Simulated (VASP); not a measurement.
# SiSnO4 (P-42_1m) in VASP: further runs, part 2 of 2

VASP 6.6.1. Earlier steps stand in the parts before.

## 3. Single point, PBEsol

This run uses another cell than the first one, of 9.89 Å³/atom.

Contents of INCAR:

```
SYSTEM = SiSnO4
PREC = Accurate ; ENCUT = 520
EDIFF = 1E-6 ; ISMEAR = -1
SIGMA = 0.02 ; LREAL = .FALSE.
LASPH = .TRUE. ; NELM = 100
ALGO = Normal ; ISIF = 2
LWAVE = .FALSE. ; LCHARG = .FALSE.
GGA = PS ; NBANDS = 54
```

Contents of KPOINTS:

```
regular mesh
0
G
  6 6 4
  0 0 0
```

Contents of POSCAR:

```
SiSnO4
1.0
    4.4724683445      0.0000000000      0.0000000000
    0.0000000000      4.4724683445      0.0000000000
    0.0000000000      0.0000000000      5.9308157350
Sn O Si
2 8 2
Direct
    0.0000000000      0.5000000000      0.1343896252
    0.5000000000      0.0000000000      0.8656103748
    0.6813382789      0.8186617211      0.1539497559
    0.3186617211      0.1813382789      0.1539497559
    0.8186617211      0.3186617211      0.8460502441
    0.1813382789      0.6813382789      0.8460502441
    0.7035711687      0.7964288313      0.5982402317
    0.2964288313      0.2035711687      0.5982402317
    0.7964288313      0.2964288313      0.4017597683
    0.2035711687      0.7035711687      0.4017597683
    0.0000000000      0.5000000000      0.6133733811
    0.5000000000      0.0000000000      0.3866266189
```

Potentials or basis: VASP PAW PBE potentials, release 64 (Sn_d, O, Si).

Started as:

```bash
> cat potpaw_PBE.64/Sn_d/POTCAR potpaw_PBE.64/O/POTCAR potpaw_PBE.64/Si/POTCAR > POTCAR
> mpirun -np 1 vasp_std > vasp.out
```

OUTCAR:

```text
SYSTEM = SiSnO4
   PREC = Accurate
   ENCUT = 520
   EDIFF = 1E-6
   ISMEAR = -1
   LREAL = .FALSE.
   LASPH = .TRUE.
   NELM = 100
   ISIF = 2
   GGA = PS

 ion  position               nearest neighbor table
   1  0.000  0.500  0.134-   3 2.02   4 2.02   9 2.04  10 2.04   5 2.06   6 2.06  11 2.84  11 3.09
                             2 3.54   2 3.54   2 3.54   2 3.54
   2  0.500  0.000  0.866-   5 2.02   6 2.02   7 2.04   8 2.04   3 2.06   4 2.06  12 2.84  12 3.09
                             1 3.54   1 3.54   1 3.54   1 3.54
   3  0.681  0.819  0.154-  12 1.79   1 2.02   2 2.06
   4  0.319  0.181  0.154-  12 1.79   1 2.02   2 2.06
   5  0.819  0.319  0.846-  11 1.79   2 2.02   1 2.06
   6  0.181  0.681  0.846-  11 1.79   2 2.02   1 2.06
   7  0.704  0.796  0.598-  12 1.80  11 1.88   2 2.04
   8  0.296  0.204  0.598-  12 1.80  11 1.88   2 2.04
   9  0.796  0.296  0.402-  11 1.80  12 1.88   1 2.04
  10  0.204  0.704  0.402-  11 1.80  12 1.88   1 2.04
  11  0.000  0.500  0.613-   5 1.79   6 1.79   9 1.80  10 1.80   7 1.88   8 1.88   1 2.84   1 3.09

  12  0.500  0.000  0.387-   3 1.79   4 1.79   7 1.80   8 1.80   9 1.88  10 1.88   2 2.84   2 3.09

  LATTYP: Found a simple tetragonal cell.
 ALAT       =     4.4724683445
 C/A-ratio  =     1.3260721548

  Lattice vectors:

 A1 = (   4.4724683445,   0.0000000000,   0.0000000000)
 A2 = (   0.0000000000,   4.4724683445,   0.0000000000)
 A3 = (   0.0000000000,   0.0000000000,   5.9308157350)

Analysis of symmetry for initial positions (statically):
=====================================================================
 Subroutine PRICEL returns:
 Original cell was already a primitive cell.

 Routine SETGRP: Setting up the symmetry group for a
 simple tetragonal supercell.

 Subroutine GETGRP returns: Found  8 space group operations
 (whereof  4 operations were pure point group operations)
 out of a pool of 16 trial point group operations.

The static configuration has the point symmetry S_4 .
[... 165 lines left out ...]
   LRPA    =     F    only Hartree local field effects (RPA)
 non-spin polarized calculation
  energy-cutoff  :      520.00
  volume of cell :      118.63
 maximum number of plane-waves:      3222
 NGX is ok and might be reduce to    36
   NGX = 17   NGY = 17   NGZ = 23

 number of electron      83.9999993 magnetization

 Free energy of the ion-electron system (eV)
  ---------------------------------------------------
  ext. energy  EPLUGINS =         0.00000000
  ---------------------------------------------------
  free energy    TOTEN  =       -87.37137321 eV

  energy without entropy =      -87.37137321  energy(sigma->0) =      -87.37137321

 E-fermi :   7.5942     XC(G=0): -11.9537

 val. band max:        7.1751909989   @ k =   0.0000   0.0000   0.0000
 cond. band min:       9.1941004095   @ k =   0.0000   0.0000   0.0000
 fundamental gap:      2.0189094106
 Fermi energy:         7.5942102748

 k-point     1 :       0.0000    0.0000    0.0000
  band No.  band energies     occupation
      1     -14.4808      2.00000
      2     -13.9837      2.00000
      3     -13.9429      2.00000
      4     -13.9429      2.00000
      5     -13.7632      2.00000
      6     -13.4487      2.00000
[... 1357 lines left out ...]
     53      18.2664      0.00000
     54      18.2665      0.00000

 [... further k-points ...]

------------------------ aborting loop because EDIFF is reached ----------------------------------------

  FORCE on cell =-STRESS in cart. coord.  units (eV):
  Direction    XX          YY          ZZ          XY          YZ          ZX
  --------------------------------------------------------------------------------------
  -------------------------------------------------------------------------------------
  Total        0.3657815      0.3657815      0.7654203      0.0000000      0.0000000      0.0000000
  in kB        4.9399583      4.9399583     10.3371687      0.0000000      0.0000000      0.0000000
  external PRESSURE =       6.7390285 kB  Pullay stress =       0.0000000 kB

 VOLUME and BASIS-vectors are now :
 -----------------------------------------------------------------------------
  energy-cutoff  :      520.00
  volume of cell :      118.63
      direct lattice vectors                 reciprocal lattice vectors
     4.472468345  0.000000000  0.000000000     0.223590180  0.000000000  0.000000000
     0.000000000  4.472468345  0.000000000     0.000000000  0.223590180  0.000000000
     0.000000000  0.000000000  5.930815735     0.000000000  0.000000000  0.168610870

 POSITION                                       TOTAL-FORCE (eV/Angst)
 -----------------------------------------------------------------------------------
      0.00000      2.23623      0.79704        -0.000000     -0.000000     -0.014217
      2.23623      0.00000      5.13378        -0.000000     -0.000000      0.014217
      3.04726      3.66144      0.91305        -0.003443      0.003443      0.009458
      1.42520      0.81103      0.91305         0.003443     -0.003443      0.009458
      3.66144      1.42520      5.01777         0.003443      0.003443     -0.009458
      0.81103      3.04726      5.01777        -0.003443     -0.003443     -0.009458
      3.14670      3.56200      3.54805         0.039235     -0.039235     -0.007368
      1.32577      0.91047      3.54805        -0.039235      0.039235     -0.007368
      3.56200      1.32577      2.38276        -0.039235     -0.039235      0.007368
      0.91047      3.14670      2.38276         0.039235      0.039235      0.007368
      0.00000      2.23623      3.63780        -0.000000     -0.000000     -0.005187
      2.23623      0.00000      2.29301        -0.000000     -0.000000      0.005187
 -----------------------------------------------------------------------------------
    total drift:                                0.000000      0.000000      0.000000

  FREE ENERGIE OF THE ION-ELECTRON SYSTEM (eV)
  ---------------------------------------------------
  free  energy   TOTEN  =       -87.3713732088 eV

  energy  without entropy=      -87.3713732088  energy(sigma->0) =      -87.37137321
```

OSZICAR:

```text
N       E                     dE             d eps       ncg     rms          rms(c)
DAV:   1     0.112974608544E+04    0.11297E+04   -0.39790E+04  3736   0.219E+03
DAV:   2     0.978081584135E+02   -0.10319E+04   -0.96850E+03  3656   0.662E+02
DAV:   3    -0.852351631401E+02   -0.18304E+03   -0.17980E+03  3450   0.223E+02
DAV:   4    -0.971643678722E+02   -0.11929E+02   -0.11797E+02  4112   0.624E+01
DAV:   5    -0.975206278925E+02   -0.35626E+00   -0.35519E+00  3840   0.114E+01    0.220E+01
DAV:   6    -0.873380234264E+02    0.10183E+02   -0.32642E+01  5144   0.608E+01    0.897E+00
DAV:   7    -0.874545529065E+02   -0.11653E+00   -0.34185E+00  4008   0.900E+00    0.441E+00
DAV:   8    -0.873844510132E+02    0.70102E-01   -0.34003E-01  4146   0.417E+00    0.115E+00
DAV:   9    -0.873705071965E+02    0.13944E-01   -0.44334E-02  5336   0.303E+00    0.216E-01
DAV:  10    -0.873713160610E+02   -0.80886E-03   -0.73358E-03  3644   0.496E-01    0.117E-01
DAV:  11    -0.873713587410E+02   -0.42680E-04   -0.29538E-04  4552   0.110E-01    0.715E-02
DAV:  12    -0.873713729282E+02   -0.14187E-04   -0.12086E-04  4328   0.594E-02    0.212E-02
DAV:  13    -0.873713725812E+02    0.34705E-06   -0.11552E-05  4336   0.321E-02    0.715E-03
DAV:  14    -0.873713732088E+02   -0.62768E-06   -0.41697E-06  3530   0.109E-02
   1 F= -.87371373E+02 E0= -.87371373E+02  d E =-.492707E-11
```

stdout:

```text
POSCAR found type information on POSCAR SnO Si
 POSCAR found :  3 types and      12 ions
 scaLAPACK will be used
 -----------------------------------------------------------------------------
|                                                                             |
|                                                                             |
|     You enforced a specific xc type in the INCAR file but a different       |
|     I HOPE YOU KNOW WHAT YOU ARE DOING!                                     |
|                                                                             |
 -----------------------------------------------------------------------------

 LDA part: xc-table for (Slater+PW92), standard interpolation
 POSCAR, INCAR and KPOINTS ok, starting setup
 FFT: planning ... GRIDC
 FFT: planning ... GRID_SOFT
 FFT: planning ... GRID
 WAVECAR not read
 entering main loop
```

Run time: 3 min. Hardware: 1 thread of Intel Xeon Platinum 8259CL at 2.50GHz (Skylake/Cascade Lake), shared host; peak memory 0.32 GiB.

What came out:

```yaml
Free_energy: -87.3714 eV
Pressure: 0.7 GPa
Largest_force: 0.056 eV/Å
Band_gap_on_the_k_mesh: 2.02 eV
```

Forces in eV/Å, atoms in the order of the input:
```
Sn   0.000  0.000 -0.014
Sn   0.000  0.000  0.014
O   -0.003  0.003  0.009
O    0.003 -0.003  0.009
O    0.003  0.003 -0.009
O   -0.003 -0.003 -0.009
O    0.039 -0.039 -0.007
O   -0.039  0.039 -0.007
O   -0.039 -0.039  0.007
O    0.039  0.039  0.007
Si   0.000  0.000 -0.005
Si   0.000  0.000  0.005
```

Stress tensor (GPa, compression positive):
```
0.49 0.00 0.00
0.00 0.49 0.00
0.00 0.00 1.03
```

Levels at points of the mesh, in eV from the valence-band top:
```tsv
k point	band 40	band 41	band 42	band 43	band 44	band 45
(0.00, 0.00, 0.00)	-0.80	-0.80	0.00	2.02	4.40	6.10
(0.50, 0.00, 0.00)	-1.43	-0.70	-0.70	4.40	4.40	6.56
(0.50, 0.50, 0.00)	-1.23	-1.18	-1.18	3.89	3.89	6.47
(0.00, 0.00, 0.50)	-0.78	-0.78	-0.25	3.91	4.66	6.77
(0.50, 0.00, 0.50)	-1.49	-0.79	-0.79	5.18	5.18	7.10
(0.50, 0.50, 0.50)	-1.24	-1.00	-1.00	4.61	4.61	6.83
```

Caveat: the cell is a generated rutile host structure, which needn't be the stable form of SiSnO4; the PAW data sets were made with another functional, which shifts forces and pressure a little; spin-orbit coupling is left out, which moves the levels of the heavy elements.

## 4. Single point, PBE

This run uses another cell than the first one, of 10.18 Å³/atom.

Contents of INCAR:

```
ALGO = Normal
EDIFF = 1E-7
ENCUT = 520
GGA = PE
ISIF = 2
ISMEAR = -1
LASPH = True
LCHARG = False
LREAL = False
LWAVE = False
NBANDS = 54
NELM = 60
PREC = Accurate
SIGMA = 0.02
```

Contents of KPOINTS:

```
k-points
0
Gamma
  6 6 4
```

Contents of POSCAR:

```
SiSnO4
1.0
    4.5253796290      0.0000000000      0.0000000000
    0.0000000000      4.5253796290      0.0000000000
    0.0000000000      0.0000000000      5.9665036743
Sn O Si
2 8 2
Direct
    0.0000000000      0.5000000000      0.1344230725
    0.5000000000      0.0000000000      0.8655769275
    0.6808373989      0.8191626011      0.1543333565
    0.3191626011      0.1808373989      0.1543333565
    0.8191626011      0.3191626011      0.8456666435
    0.1808373989      0.6808373989      0.8456666435
    0.7021507347      0.7978492653      0.5978749708
    0.2978492653      0.2021507347      0.5978749708
    0.7978492653      0.2978492653      0.4021250292
    0.2021507347      0.7021507347      0.4021250292
    0.0000000000      0.5000000000      0.6134315340
    0.5000000000      0.0000000000      0.3865684660
```

Started as:

```bash
> cat potpaw_PBE.64/Sn_d/POTCAR potpaw_PBE.64/O/POTCAR potpaw_PBE.64/Si/POTCAR > POTCAR
> mpirun -np 1 vasp_std > vasp.out
```

It took 3.6 min on 1 thread of Intel Xeon Platinum 8259CL at 2.50GHz (Skylake/Cascade Lake), shared host; peak memory 0.33 GiB.

Results (log left out):

```yaml
Free_energy: -82.2873 eV
Pressure: 0.5 GPa
Largest_force: 0.050 eV/Å
Band_gap_on_the_k_mesh: 1.77 eV
```

Forces on the atoms (eV/Å):
```
Sn   0.000  0.000 -0.014
Sn   0.000  0.000  0.014
O   -0.009  0.009  0.018
O    0.009 -0.009  0.018
O    0.009  0.009 -0.018
O   -0.009 -0.009 -0.018
O    0.033 -0.033 -0.020
O   -0.033  0.033 -0.020
O   -0.033 -0.033  0.020
O    0.033  0.033  0.020
Si   0.000  0.000 -0.005
Si   0.000  0.000  0.005
```

Stress tensor (GPa, compression positive):
```
0.31 0.00 0.00
0.00 0.31 0.00
0.00 0.00 0.74
```

Levels at points of the mesh, in eV from the valence-band top:
```csv
k point,band 39,band 40,band 41,band 42,band 43,band 44,band 45,band 46
"(0.00, 0.00, 0.00)",-1.77,-0.77,-0.77,0.00,1.77,4.30,6.15,6.15
"(0.50, 0.00, 0.00)",-1.39,-1.39,-0.68,-0.68,4.19,4.19,6.58,6.58
"(0.50, 0.50, 0.00)",-1.17,-1.17,-1.14,-1.14,3.72,3.72,6.27,6.27
"(0.00, 0.00, 0.50)",-1.29,-0.74,-0.74,-0.22,3.71,4.42,6.51,7.38
"(0.50, 0.00, 0.50)",-1.44,-1.44,-0.76,-0.76,4.96,4.96,6.88,6.88
"(0.50, 0.50, 0.50)",-1.18,-1.18,-0.95,-0.95,4.42,4.42,6.60,6.60
```

Caveat: the cell is a generated rutile host structure, which needn't be the stable form of SiSnO4; spin-orbit coupling is left out, which moves the levels of the heavy elements.

## 5. Summary

```tsv
level	cell	gap on the mesh (eV)	pressure (GPa)	largest force (eV/Å)
PBE	a = 4.463, b = 4.463, c = 5.912 Å, 12 atoms, atomic positions A	2.19	9.1	0.21
PBEsol	a = 4.472, b = 4.472, c = 5.931 Å, 12 atoms, atomic positions B	2.02	0.7	0.06
PBE	a = 4.525, b = 4.525, c = 5.967 Å, 12 atoms, atomic positions C	1.77	0.5	0.05
```

Alike in all rows: task single point; potentials or basis VASP PAW PBE potentials, release 64 (Sn_d, O, Si); no spin polarisation; k mesh 6 × 6 × 4; cutoff (eV) 520; smearing fermi-dirac 0.02 eV.

Caveats: the cell is a generated rutile host structure, which needn't be the stable form of SiSnO4; spin-orbit coupling is left out, which moves the levels of the heavy elements; the cell stands under pressure (at least some runs); the PAW data sets were made with another functional, which shifts forces and pressure a little (at least some runs).

Total energies depend on the potentials used, so only differences within one code and one set of settings carry meaning.
